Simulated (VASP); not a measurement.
Level of theory: r2SCAN+rVV10, VASP's PBE PAW potentials (set 64) (plane waves; VASP 6.6.1).

The input files of a VASP run:

### INCAR
```
SYSTEM  =  Sn
PREC  =  Accurate; ENCUT  =  520; LREAL  =  F
LASPH  =  T
EDIFF  =  1E-7; NELM  =  100; ALGO  =  Normal
LMAXMIX  =  4; LMIXTAU  =  T
ISMEAR  =  -5
METAGGA  =  R2SCAN; LUSE_VDW  =  T; BPARAM  =  11.95
CPARAM  =  0.0093
ISIF  =  2
LWAVE  =  F; LCHARG  =  F; LORBIT  =  11
NEDOS  =  601
```

**POSCAR**
```
Sn
1
    0.0000000000     3.2665895338     3.2665895338
    3.2665895338    -0.0000000000     3.2665895338
    3.2665895338     3.2665895338    -0.0000000000
Sn
2
Direct
  0.0000000000   1.0000000000   0.0000000000
  0.2500000000   0.2500000000   0.2500000000
```

KPOINTS_OPT:
```
k-points along high-symmetry lines
10
Line-mode
Reciprocal
  0.000000   0.000000   0.000000 ! GAMMA
  0.500000   0.000000   0.500000 ! X

  0.500000   0.000000   0.500000 ! X
  0.625000   0.250000   0.625000 ! U

  0.375000   0.375000   0.750000 ! K
  0.000000   0.000000   0.000000 ! GAMMA

  0.000000   0.000000   0.000000 ! GAMMA
  0.500000   0.500000   0.500000 ! L

  0.500000   0.500000   0.500000 ! L
  0.500000   0.250000   0.750000 ! W

  0.500000   0.250000   0.750000 ! W
  0.500000   0.000000   0.500000 ! X
```

KPOINTS:
```
Automatic mesh
0
Gamma
11 11 11
0 0 0
```

POTCAR, in this order: Sn_d (PBE.64 set). Program: vasp_std.

What VASP printed:

### OSZICAR
```
       N       E                     dE             d eps       ncg     rms          rms(c)
DAV:   1     0.165094442230E+03    0.16509E+03   -0.15452E+04  2016   0.228E+03
DAV:   2    -0.331279176858E+02   -0.19822E+03   -0.19634E+03  2016   0.445E+02
DAV:   3    -0.522694372637E+02   -0.19142E+02   -0.19048E+02  2262   0.149E+02
DAV:   4    -0.528858112203E+02   -0.61637E+00   -0.61660E+00  2274   0.292E+01
DAV:   5    -0.529124139447E+02   -0.26603E-01   -0.26601E-01  2750   0.545E+00    0.485E+00
DAV:   6    -0.487886330931E+02    0.41238E+01   -0.14239E+00  2252   0.221E+01    0.232E+00
DAV:   7    -0.482470566184E+02    0.54158E+00   -0.51840E-01  2114   0.893E+00    0.925E-01
DAV:   8    -0.487341423804E+02   -0.48709E+00   -0.36706E-01  2040   0.598E+00    0.370E-01
DAV:   9    -0.486700186996E+02    0.64124E-01   -0.21618E-02  2060   0.136E+00    0.253E-01
DAV:  10    -0.486674456919E+02    0.25730E-02   -0.15008E-03  2154   0.405E-01    0.234E-01
DAV:  11    -0.486718705510E+02   -0.44249E-02   -0.21040E-03  2146   0.600E-01    0.879E-02
DAV:  12    -0.486803556335E+02   -0.84851E-02   -0.32403E-03  2018   0.523E-01    0.371E-02
DAV:  13    -0.486806808871E+02   -0.32525E-03   -0.87283E-05  2366   0.815E-02    0.363E-02
DAV:  14    -0.486808829863E+02   -0.20210E-03   -0.18014E-05  2030   0.473E-02    0.276E-02
DAV:  15    -0.486811248496E+02   -0.24186E-03   -0.23917E-04  2018   0.132E-01    0.124E-02
DAV:  16    -0.486811851884E+02   -0.60339E-04   -0.24325E-05  2016   0.366E-02    0.419E-03
DAV:  17    -0.486811890615E+02   -0.38731E-05   -0.17189E-06  1676   0.147E-02    0.224E-03
DAV:  18    -0.486811892210E+02   -0.15951E-06   -0.10326E-07  1666   0.407E-03    0.174E-03
DAV:  19    -0.486811893186E+02   -0.97590E-07   -0.10165E-07  1532   0.399E-03
   1 F= -.48681189E+02 E0= -.48681189E+02  d E =0.000000E+00
       N       E                     dE             ncg
       N       E                     dE             ncg
```

File OUTCAR:
```
------------------------ aborting loop because EDIFF is reached ----------------------------------------
  FORCE on cell =-STRESS in cart. coord.  units (eV):
  Direction    XX          YY          ZZ          XY          YZ          ZX
  --------------------------------------------------------------------------------------
  Total        0.0084376      0.0084376      0.0084376     -0.0000000      0.0000000     -0.0000000
  in kB        0.1939179      0.1939179      0.1939179     -0.0000000      0.0000000     -0.0000000
  external PRESSURE =       0.1939179 kB  Pullay stress =       0.0000000 kB
  volume of cell :       69.71
      direct lattice vectors                 reciprocal lattice vectors
     0.000000000  3.266589534  3.266589534    -0.153064839  0.153064839  0.153064839
     3.266589534  0.000000000  3.266589534     0.153064839 -0.153064839  0.153064839
     3.266589534  3.266589534  0.000000000     0.153064839  0.153064839 -0.153064839
 POSITION                                       TOTAL-FORCE (eV/Angst)
 -----------------------------------------------------------------------------------
      0.00000      0.00000      0.00000         0.000000      0.000000      0.000000
      1.63329      1.63329      1.63329        -0.000000     -0.000000     -0.000000
 -----------------------------------------------------------------------------------
    total drift:                                0.000000      0.000000      0.000000
  FREE ENERGIE OF THE ION-ELECTRON SYSTEM (eV)
  ---------------------------------------------------
  free  energy   TOTEN  =       -48.6811893186 eV

  energy  without entropy=      -48.6811893186  energy(sigma->0) =      -48.68118932

 total charge

# of ion       s       p       d       tot
------------------------------------------
    1        1.125   1.257   9.962  12.344
    2        1.125   1.257   9.962  12.344
--------------------------------------------------
tot          2.251   2.513  19.925  24.688
```
(Selected blocks of OUTCAR.)

For a metal the tetrahedron method with Blöchl corrections gives inexact stress and forces.

The compound is Sn in the diamond structure, grey tin, stable below 13 °C. It was relaxed first.
